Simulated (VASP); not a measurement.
# SiC (Moissanite 6H): structure and properties in VASP, part 4 of 6

How well does PBE reproduce what experiment finds for SiC (Moissanite 6H)? The cell is relaxed first, and properties follow on it. The start is a cell from a database of measured crystal structures.

VASP 6.6.1; PBE; plane waves and PAW (Si, C).

So far, gap on the k-mesh (eV): step 2 (relaxing cell and atoms (PBE)) 2.03; step 5 (density of states (PBE)) 2.03. The relaxed cell has a = 3.095, c = 15.185 Å (conventional setting).

The database entry behind the starting cell differs from later determinations by our own check (an axis about 0.5 % long against later determinations), so it need not match the best structure at ambient conditions.

## (6) Vibrations at Γ (PBE)

Zone-centre modes test whether the atoms sit at a minimum within this cell. IBRION = 8 takes the force constants from linear response, which needs tightly converged orbitals.

File INCAR:

```
SYSTEM = SiC
PREC = Accurate
ENCUT = 520
EDIFF = 1E-08
NELM = 100
ISMEAR = 0
SIGMA = 0.05
LREAL = .FALSE.
ALGO = Normal
GGA = PE
NBANDS = 36
LORBIT = 11
LWAVE = .FALSE.
LCHARG = .FALSE.
KPAR = 8
IBRION = 8
LEPSILON = .TRUE.
ISIF = 2
```

File POSCAR:

```
SiC
1.0
    3.0949066422      0.0000000000      0.0000000000
   -1.5474533211      2.6802677745      0.0000000000
    0.0000000000      0.0000000000     15.1853706574
Si C
6 6
Direct
    0.0000000000      0.0000000000      0.1250450652
    0.0000000000      0.0000000000      0.6250450652
    0.3333333333      0.6666666667      0.2918090235
    0.6666666667      0.3333333333      0.7918090235
    0.3333333333      0.6666666667      0.9583150139
    0.6666666667      0.3333333333      0.4583150139
    0.0000000000      0.0000000000      0.9996929477
    0.0000000000      0.0000000000      0.4996929477
    0.3333333333      0.6666666667      0.1668266394
    0.6666666667      0.3333333333      0.6668266394
    0.3333333333      0.6666666667      0.8333113103
    0.6666666667      0.3333333333      0.3333113103
```

File KPOINTS:

```
Automatic mesh
0
Gamma
8 8 2
0 0 0
```

Potentials, in the order of the species: Si and C (PBE family, release 64).

The run is started by

```
> mpirun -np 8 vasp_std
```

Output:

```text
[... set-up lines as in an earlier step ...]
 entering main loop
       N       E                     dE             d eps       ncg     rms          rms(c)
DAV:   1     0.120907241969E+03    0.12091E+03   -0.21778E+04  1440   0.120E+03
DAV:   2    -0.896803272674E+02   -0.21059E+03   -0.19772E+03  1868   0.204E+02
DAV:   3    -0.101081667783E+03   -0.11401E+02   -0.11324E+02  1904   0.458E+01
DAV:   4    -0.101255565460E+03   -0.17390E+00   -0.17351E+00  1856   0.648E+00
DAV:   5    -0.101259313367E+03   -0.37479E-02   -0.37448E-02  1848   0.908E-01    0.212E+01
DAV:   6    -0.906415329054E+02    0.10618E+02   -0.31687E+01  1780   0.207E+01    0.945E+00
DAV:   7    -0.904179581898E+02    0.22357E+00   -0.30724E+00  1948   0.666E+00    0.409E+00
DAV:   8    -0.903737687400E+02    0.44189E-01   -0.18825E-01  1736   0.175E+00    0.128E+00
DAV:   9    -0.903693761103E+02    0.43926E-02   -0.28057E-02  1796   0.773E-01    0.184E-01
DAV:  10    -0.903700920512E+02   -0.71594E-03   -0.22977E-03  1828   0.205E-01    0.949E-02
DAV:  11    -0.903702363822E+02   -0.14433E-03   -0.32718E-04  1684   0.978E-02    0.194E-02
DAV:  12    -0.903702389189E+02   -0.25367E-05   -0.12674E-05  1876   0.167E-02    0.827E-03
DAV:  13    -0.903702403844E+02   -0.14655E-05   -0.12318E-06  1768   0.511E-03    0.214E-03
DAV:  14    -0.903702406669E+02   -0.28254E-06   -0.52197E-08  1844   0.126E-03    0.116E-03
DAV:  15    -0.903702408136E+02   -0.14667E-06   -0.54106E-08  1672   0.112E-03    0.563E-04
DAV:  16    -0.903702408666E+02   -0.53038E-07   -0.27039E-09  1060   0.323E-04    0.417E-04
DAV:  17    -0.903702408288E+02    0.37825E-07   -0.37051E-09  1056   0.261E-04    0.734E-05
DAV:  18    -0.903702408247E+02    0.40864E-08   -0.47761E-10  1020   0.142E-04
   1 F= -.90370241E+02 E0= -.90370241E+02  d E =-.203541E-14
 Linear response reoptimize wavefunctions to high precision
DAV:   1    -0.903702408258E+02   -0.10687E-08   -0.18790E-10  1020   0.591E-05
DAV:   2    -0.903702408256E+02    0.14370E-09   -0.28556E-11   984   0.237E-05
DAV:   3    -0.903702408257E+02   -0.71850E-10   -0.13944E-11   972   0.919E-06
 Linear response G [H, r] |phi>, progress :
  Direction:   1
       N       E                     dE             d eps       ncg     rms
RMM:   1    -0.229956894463E+03   -0.22996E+03    0.15827E+01  3721   0.756E+01
RMM:   2    -0.154685617630E+03    0.75271E+02   -0.23326E+01  2495   0.221E+01
RMM:   3    -0.154915917563E+03   -0.23030E+00   -0.42636E-01  2614   0.294E+00
RMM:   4    -0.154923235513E+03   -0.73180E-02   -0.13937E-02  2749   0.523E-01
RMM:   5    -0.154923682999E+03   -0.44749E-03   -0.17996E-03  2753   0.111E-01
RMM:   6    -0.154923679504E+03    0.34952E-05   -0.80966E-04  2800   0.326E-02
RMM:   7    -0.154923685425E+03   -0.59203E-05   -0.71252E-04  2808   0.152E-02
RMM:   8    -0.154923688487E+03   -0.30626E-05   -0.44790E-04  2853   0.115E-02
RMM:   9    -0.154923692133E+03   -0.36455E-05   -0.14572E-03  2863   0.107E-02
RMM:  10    -0.154923689704E+03    0.24283E-05   -0.94369E-05  2677   0.105E-02
RMM:  11    -0.154923687077E+03    0.26270E-05   -0.88524E-04  2515   0.104E-02
RMM:  12    -0.154923676587E+03    0.10490E-04   -0.22215E-04  2523   0.103E-02
 Linear response G [H, r] |phi>, progress :
  Direction:   2
       N       E                     dE             d eps       ncg     rms
RMM:   1    -0.260331830476E+03   -0.26033E+03   -0.43467E+02  3592   0.725E+01
RMM:   2    -0.195825604356E+03    0.64506E+02   -0.19111E+01  2491   0.207E+01
RMM:   3    -0.196060017721E+03   -0.23441E+00   -0.34118E-01  2577   0.262E+00
RMM:   4    -0.196065594801E+03   -0.55771E-02   -0.10979E-02  2719   0.441E-01
RMM:   5    -0.196065798563E+03   -0.20376E-03   -0.17762E-03  2718   0.869E-02
RMM:   6    -0.196065802210E+03   -0.36462E-05   -0.13034E-03  2776   0.246E-02
RMM:   7    -0.196065803179E+03   -0.96976E-06   -0.12279E-03  2790   0.123E-02
RMM:   8    -0.196065807825E+03   -0.46455E-05   -0.15233E-03  2821   0.101E-02
RMM:   9    -0.196065814882E+03   -0.70573E-05   -0.12598E-03  2843   0.970E-03
RMM:  10    -0.196065806376E+03    0.85064E-05   -0.14833E-03  2568   0.963E-03
RMM:  11    -0.196065812572E+03   -0.61963E-05   -0.17134E-03  2446   0.952E-03
 Linear response G [H, r] |phi>, progress :
  Direction:   3
       N       E                     dE             d eps       ncg     rms
RMM:   1    -0.323786092440E+03   -0.32379E+03   -0.58109E+02  3774   0.799E+01
RMM:   2    -0.174755362808E+03    0.14903E+03   -0.30924E+01  2455   0.247E+01
RMM:   3    -0.175058972549E+03   -0.30361E+00   -0.29324E-01  2570   0.323E+00
RMM:   4    -0.175070640934E+03   -0.11668E-01    0.18782E-01  2696   0.535E-01
RMM:   5    -0.175082320453E+03   -0.11680E-01    0.88336E-02  2714   0.110E-01
RMM:   6    -0.175088523320E+03   -0.62029E-02    0.27148E-02  2782   0.302E-02
RMM:   7    -0.175090232316E+03   -0.17090E-02    0.99581E-03  2764   0.136E-02
RMM:   8    -0.175090818233E+03   -0.58592E-03    0.41669E-03  2804   0.103E-02
RMM:   9    -0.175090985340E+03   -0.16711E-03    0.46624E-03  2846   0.954E-03
RMM:  10    -0.175091053072E+03   -0.67732E-04    0.32469E-03  2632   0.936E-03
RMM:  11    -0.175091057299E+03   -0.42275E-05    0.24787E-03  2496   0.925E-03
RMM:  12    -0.175091094013E+03   -0.36714E-04    0.13206E-03  2490   0.921E-03
 Linear response to external field (no local field effect), progress :
  Direction:   1
       N       E                     dE             d eps       ncg     rms          rms(c)
RMM:   1    -0.168544786582E+01   -0.16854E+01   -0.65168E+00  2846   0.412E+00
RMM:   2    -0.173816965211E+01   -0.52722E-01   -0.24991E-02  2518   0.656E-01
RMM:   3    -0.173869279028E+01   -0.52314E-03   -0.61799E-04  2566   0.757E-02
RMM:   4    -0.173870965952E+01   -0.16869E-04   -0.25332E-05  2618   0.142E-02
RMM:   5    -0.173871038987E+01   -0.73035E-06   -0.33206E-06  2620   0.304E-03
RMM:   6    -0.173871043980E+01   -0.49934E-07   -0.24677E-06  2518   0.124E-03
RMM:   7    -0.173871044315E+01   -0.33481E-08   -0.24134E-06  2164   0.902E-04
RMM:   8    -0.173871044480E+01   -0.16535E-08   -0.24231E-06  2010   0.851E-04
RMM:   9    -0.173871044400E+01    0.79870E-09   -0.24041E-06  1923   0.844E-04
RMM:  10    -0.173871044505E+01   -0.10453E-08   -0.20116E-06  1941   0.847E-04
 change of polarisation eV/A/(eV/A) component  1 :     3.477    -1.624     0.000
 dielectric tensor                  component  1 :     5.995    -2.333     0.000
 Linear response to external field (no local field effect), progress :
  Direction:   2
       N       E                     dE             d eps       ncg     rms          rms(c)
RMM:   1    -0.263506288440E+01   -0.26351E+01   -0.10931E+01  2799   0.457E+00
[...]
RMM:   5    -0.142601404855E+00    0.25932E-04   -0.48333E-05  2522   0.256E-02    0.809E-03
RMM:   6    -0.142652243243E+00   -0.50838E-04   -0.12583E-05  2662   0.801E-03    0.251E-03
RMM:   7    -0.142618912064E+00    0.33331E-04    0.38928E-06  2537   0.312E-03    0.836E-04
RMM:   8    -0.142619447797E+00   -0.53573E-06   -0.34783E-06  2696   0.883E-04    0.302E-04
RMM:   9    -0.142621348094E+00   -0.19003E-05   -0.56179E-06  2711   0.426E-04    0.103E-04
RMM:  10    -0.142621704691E+00   -0.35660E-06   -0.71753E-06  2719   0.260E-04    0.234E-05
RMM:  11    -0.142621719797E+00   -0.15106E-07   -0.52245E-06  2833   0.182E-04    0.915E-06
RMM:  12    -0.142621801405E+00   -0.81608E-07   -0.69749E-06  2849   0.171E-04    0.284E-06
RMM:  13    -0.142621762609E+00    0.38796E-07   -0.65619E-06  2888   0.166E-04    0.893E-07
RMM:  14    -0.142621754928E+00    0.76812E-08   -0.66769E-06  2791   0.164E-04    0.447E-07
RMM:  15    -0.142621754860E+00    0.68148E-10   -0.72170E-06  2570   0.163E-04    0.138E-07
RMM:  16    -0.142621758551E+00   -0.36907E-08   -0.69368E-06  2526   0.163E-04    0.857E-08
 first order change of Fermi-energy   0.74771E-02
 force on displaced ion       7 direction 3 :  -0.000   0.000 -26.527
 Born effective charge ion    7 direction 3 :   0.000   0.000  -2.685
 Linear response progress:
  Degree of freedom:   9/ 12
       N       E                     dE             d eps       ncg     rms          rms(c)
RMM:   1    -0.127202268094E+00   -0.12720E+00    0.70592E-02 10435   0.136E+00
RMM:   2    -0.123654987810E+00    0.35473E-02   -0.55263E-03  7954   0.294E-01    0.195E-01
RMM:   3    -0.123769637784E+00   -0.11465E-03   -0.11974E-03  7783   0.127E-01    0.995E-02
RMM:   4    -0.124866605664E+00   -0.10970E-02   -0.10870E-03  8003   0.113E-01    0.197E-02
RMM:   5    -0.124748348808E+00    0.11826E-03   -0.19176E-05  8676   0.203E-02    0.410E-03
RMM:   6    -0.124794857509E+00   -0.46509E-04   -0.18808E-06  8945   0.435E-03    0.964E-04
RMM:   7    -0.124789291801E+00    0.55657E-05    0.16610E-06  9066   0.104E-03    0.328E-04
RMM:   8    -0.124790079323E+00   -0.78752E-06    0.36268E-07  9213   0.362E-04    0.463E-05
RMM:   9    -0.124789676227E+00    0.40310E-06    0.11056E-07  9220   0.219E-04    0.144E-05
RMM:  10    -0.124789930541E+00   -0.25431E-06    0.22737E-07  9328   0.180E-04    0.679E-06
RMM:  11    -0.124789885670E+00    0.44871E-07    0.35923E-07  9549   0.165E-04    0.898E-07
RMM:  12    -0.124789893669E+00   -0.79992E-08    0.40435E-07  9448   0.160E-04    0.539E-07
RMM:  13    -0.124789891616E+00    0.20530E-08    0.46343E-07  8527   0.158E-04    0.293E-07
RMM:  14    -0.124789892340E+00   -0.72408E-09    0.47377E-07  8109   0.157E-04    0.128E-07
RMM:  15    -0.124789892804E+00   -0.46391E-09    0.41350E-07  7891   0.157E-04    0.857E-08
 first order change of Fermi-energy  -0.44765E-01
 force on displaced ion       9 direction 1 : -18.884  -0.001   0.000
 Born effective charge ion    9 direction 1 :  -2.678   0.000   0.000
 Linear response progress:
  Degree of freedom:  10/ 12
       N       E                     dE             d eps       ncg     rms          rms(c)
RMM:   1    -0.148213730030E+00   -0.14821E+00    0.92727E-02  2979   0.142E+00
RMM:   2    -0.143380215895E+00    0.48335E-02   -0.52582E-03  2379   0.310E-01    0.213E-01
RMM:   3    -0.142358246299E+00    0.10220E-02   -0.32414E-03  2567   0.172E-01    0.103E-01
RMM:   4    -0.142907860785E+00   -0.54961E-03   -0.11140E-03  2619   0.922E-02    0.352E-02
RMM:   5    -0.142903243585E+00    0.46172E-05   -0.12776E-04  2538   0.253E-02    0.853E-03
RMM:   6    -0.142948345887E+00   -0.45102E-04   -0.21035E-05  2658   0.784E-03    0.247E-03
RMM:   7    -0.142915613495E+00    0.32732E-04   -0.68612E-06  2555   0.313E-03    0.841E-04
RMM:   8    -0.142916577587E+00   -0.96409E-06   -0.40198E-06  2711   0.841E-04    0.281E-04
RMM:   9    -0.142918090837E+00   -0.15132E-05   -0.19576E-06  2714   0.392E-04    0.983E-05
RMM:  10    -0.142918353975E+00   -0.26314E-06   -0.32352E-06  2719   0.251E-04    0.223E-05
RMM:  11    -0.142918348421E+00    0.55541E-08   -0.38269E-06  2827   0.178E-04    0.875E-06
RMM:  12    -0.142918440416E+00   -0.91995E-07   -0.30638E-06  2851   0.167E-04    0.276E-06
RMM:  13    -0.142918445450E+00   -0.50341E-08   -0.35340E-06  2916   0.162E-04    0.115E-06
RMM:  14    -0.142918439913E+00    0.55366E-08   -0.37437E-06  2802   0.160E-04    0.342E-07
RMM:  15    -0.142918439645E+00    0.26804E-09   -0.32853E-06  2569   0.159E-04    0.144E-07
RMM:  16    -0.142918439042E+00    0.60281E-09   -0.34428E-06  2538   0.158E-04    0.790E-08
 first order change of Fermi-energy   0.89858E+00
 force on displaced ion       9 direction 3 :   0.000  -0.000 -27.003
 Born effective charge ion    9 direction 3 :   0.000  -0.000  -2.792
 Linear response progress:
  Degree of freedom:  11/ 12
       N       E                     dE             d eps       ncg     rms          rms(c)
RMM:   1    -0.127078156368E+00   -0.12708E+00    0.71416E-02 10385   0.136E+00
RMM:   2    -0.123599903848E+00    0.34783E-02   -0.50427E-03  7953   0.294E-01    0.195E-01
RMM:   3    -0.123775896430E+00   -0.17599E-03   -0.11235E-03  7778   0.127E-01    0.998E-02
RMM:   4    -0.124880876290E+00   -0.11050E-02   -0.10764E-03  8049   0.113E-01    0.196E-02
RMM:   5    -0.124759314459E+00    0.12156E-03   -0.20624E-05  8670   0.202E-02    0.425E-03
RMM:   6    -0.124806997353E+00   -0.47683E-04   -0.17308E-06  8961   0.440E-03    0.965E-04
RMM:   7    -0.124801572533E+00    0.54248E-05    0.29184E-07  9061   0.102E-03    0.333E-04
RMM:   8    -0.124802333763E+00   -0.76123E-06   -0.42252E-07  9236   0.339E-04    0.460E-05
RMM:   9    -0.124801938337E+00    0.39543E-06   -0.22908E-07  9191   0.189E-04    0.142E-05
RMM:  10    -0.124802194289E+00   -0.25595E-06   -0.13618E-07  9333   0.150E-04    0.714E-06
RMM:  11    -0.124802146661E+00    0.47628E-07   -0.78331E-08  9502   0.135E-04    0.927E-07
RMM:  12    -0.124802154115E+00   -0.74537E-08   -0.15287E-07  9483   0.130E-04    0.512E-07
RMM:  13    -0.124802150933E+00    0.31823E-08   -0.56299E-08  8516   0.128E-04    0.259E-07
 first order change of Fermi-energy  -0.71060E-02
 force on displaced ion      11 direction 1 : -19.158  -0.000   0.001
 Born effective charge ion   11 direction 1 :  -2.697  -0.000   0.000
 Linear response progress:
  Degree of freedom:  12/ 12
       N       E                     dE             d eps       ncg     rms          rms(c)
RMM:   1    -0.148129456783E+00   -0.14813E+00    0.91716E-02  2979   0.141E+00
RMM:   2    -0.143437114638E+00    0.46923E-02   -0.54788E-03  2399   0.307E-01    0.213E-01
RMM:   3    -0.142446644465E+00    0.99047E-03   -0.35830E-03  2560   0.171E-01    0.103E-01
RMM:   4    -0.142959854706E+00   -0.51321E-03   -0.11142E-03  2599   0.925E-02    0.349E-02
RMM:   5    -0.142930207250E+00    0.29647E-04    0.15446E-05  2523   0.262E-02    0.834E-03
RMM:   6    -0.142992028494E+00   -0.61821E-04   -0.44421E-06  2650   0.844E-03    0.258E-03
RMM:   7    -0.142957990923E+00    0.34038E-04    0.11432E-05  2550   0.323E-03    0.840E-04
RMM:   8    -0.142958579327E+00   -0.58840E-06    0.31680E-06  2704   0.885E-04    0.322E-04
RMM:   9    -0.142960721600E+00   -0.21423E-05    0.69348E-08  2717   0.425E-04    0.110E-04
RMM:  10    -0.142960976341E+00   -0.25474E-06    0.10356E-06  2729   0.251E-04    0.261E-05
RMM:  11    -0.142960908424E+00    0.67917E-07    0.12822E-06  2808   0.171E-04    0.970E-06
RMM:  12    -0.142960982019E+00   -0.73595E-07   -0.36382E-08  2844   0.158E-04    0.283E-06
RMM:  13    -0.142961018583E+00   -0.36565E-07    0.60244E-07  2876   0.152E-04    0.967E-07
RMM:  14    -0.142961026308E+00   -0.77245E-08    0.13248E-07  2766   0.150E-04    0.394E-07
RMM:  15    -0.142961033612E+00   -0.73043E-08    0.22069E-07  2599   0.149E-04    0.140E-07
RMM:  16    -0.142961037536E+00   -0.39237E-08    0.20982E-07  2495   0.149E-04    0.863E-08
 first order change of Fermi-energy  -0.10092E+01
 force on displaced ion      11 direction 3 :   0.000   0.000 -26.812
 Born effective charge ion   11 direction 3 :   0.000  -0.000  -2.737
 Born effective charges drift removed
 Linear response finished
```

Run time: 9.3 min. Hardware: 8 MPI ranks of Intel Xeon 6975P-C (Granite Rapids), shared host; peak memory 7.4 GiB.

[end of part 4 of 6]

[Lines on the potential files, build, host, timing and source positions are cut from VASP's logs without a mark.]

[Logs are printed without paths, hosts, clocks, repeated set-up lines and the standing remarks that a program may print on its own settings, such as how far it seeks lower states.]

[Hosts, paths, dates, database ids (printed as entryN), source tags and the programs' standing remarks are cut or masked in the printed files.]

[A measured line is paired with the nearest computed mode of its activity, which favours agreement.]

[In band tables of VASP the shares of atoms and orbitals are scaled to a sum of 1 inside the atoms' spheres.]
